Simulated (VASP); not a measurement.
OSZICAR of a VASP run on MoSe2 (2H layered):

**OSZICAR**
```
       N       E                     dE             d eps       ncg     rms          rms(c)
DAV:   1     0.383716438683E+03    0.38372E+03   -0.25792E+04  2064   0.127E+03
DAV:   2    -0.857213891910E+01   -0.39229E+03   -0.38324E+03  2207   0.339E+02
DAV:   3    -0.286371309688E+02   -0.20065E+02   -0.19835E+02  2207   0.666E+01
DAV:   4    -0.291016701334E+02   -0.46454E+00   -0.46283E+00  2162   0.963E+00
DAV:   5    -0.291130825696E+02   -0.11412E-01   -0.11401E-01  2283   0.134E+00    0.219E+01
RMM:   6    -0.277812164273E+02    0.13319E+01   -0.18725E+01  1863   0.176E+01    0.621E+00
RMM:   7    -0.270691715092E+02    0.71204E+00   -0.33487E+00  1757   0.815E+00    0.510E+00
RMM:   8    -0.269975695971E+02    0.71602E-01   -0.76343E-01  1752   0.387E+00    0.805E-01
RMM:   9    -0.270016534410E+02   -0.40838E-02   -0.22118E-01  1927   0.155E+00    0.607E-01
RMM:  10    -0.269987909321E+02    0.28625E-02   -0.47282E-02  1817   0.103E+00    0.146E-01
RMM:  11    -0.269993781924E+02   -0.58726E-03   -0.10929E-02  2030   0.338E-01    0.432E-02
RMM:  12    -0.269995538140E+02   -0.17562E-03   -0.18937E-03  2095   0.128E-01    0.183E-02
RMM:  13    -0.269995943628E+02   -0.40549E-04   -0.45315E-04  1750   0.533E-02    0.609E-03
RMM:  14    -0.269996048295E+02   -0.10467E-04   -0.12211E-04  1355   0.262E-02    0.329E-03
RMM:  15    -0.269996080896E+02   -0.32601E-05   -0.37077E-05  1161   0.131E-02
   1 F= -.26999608E+02 E0= -.26999608E+02  d E =-.269996E+02
       N       E                     dE             d eps       ncg     rms          rms(c)
DAV:   1    -0.270095466052E+02   -0.99418E-02   -0.96907E-01  2023   0.372E+00    0.691E-01
RMM:   2    -0.270126635777E+02   -0.31170E-02   -0.38690E-02  1739   0.776E-01    0.266E-01
RMM:   3    -0.270131096919E+02   -0.44611E-03   -0.44381E-03  1663   0.291E-01    0.141E-01
RMM:   4    -0.270131659527E+02   -0.56261E-04   -0.73894E-04  1587   0.119E-01    0.272E-02
RMM:   5    -0.270131715537E+02   -0.56010E-05   -0.22108E-04  1664   0.628E-02    0.257E-02
RMM:   6    -0.270131717921E+02   -0.23836E-06   -0.37849E-05  1213   0.231E-02
   2 F= -.27013172E+02 E0= -.27013172E+02  d E =-.135637E-01
       N       E                     dE             d eps       ncg     rms          rms(c)
DAV:   1    -0.270136912945E+02   -0.51974E-03   -0.88929E-02  2086   0.113E+00    0.208E-01
RMM:   2    -0.270139716654E+02   -0.28037E-03   -0.34831E-03  1571   0.234E-01    0.837E-02
RMM:   3    -0.270140133616E+02   -0.41696E-04   -0.39453E-04  1556   0.877E-02    0.430E-02
RMM:   4    -0.270140208576E+02   -0.74960E-05   -0.65498E-05  1439   0.355E-02
   3 F= -.27014021E+02 E0= -.27014021E+02  d E =-.144128E-01
```

Question: Which electronic solver shows in the log?

Answer: It is blocked Davidson (ALGO = Normal, or the opening steps of other solvers) and then RMM-DIIS (ALGO = Fast or VeryFast). The INCAR had ALGO = Fast.

Question: Can the final energy be trusted as converged?

Answer: Self-consistency was reached. It stopped with EDIFF = 1E-5, NELM = 100, NSW = 20 and EDIFFG = -0.03 after 3 ionic steps (optB88-vdW, plane waves, VASP's PBE PAW potentials (set 64)).

The compound is MoSe2 in the 2H layered structure. This run relaxes the ions in a fixed cell. Symmetry was kept, so distortions that lower it aren't found.
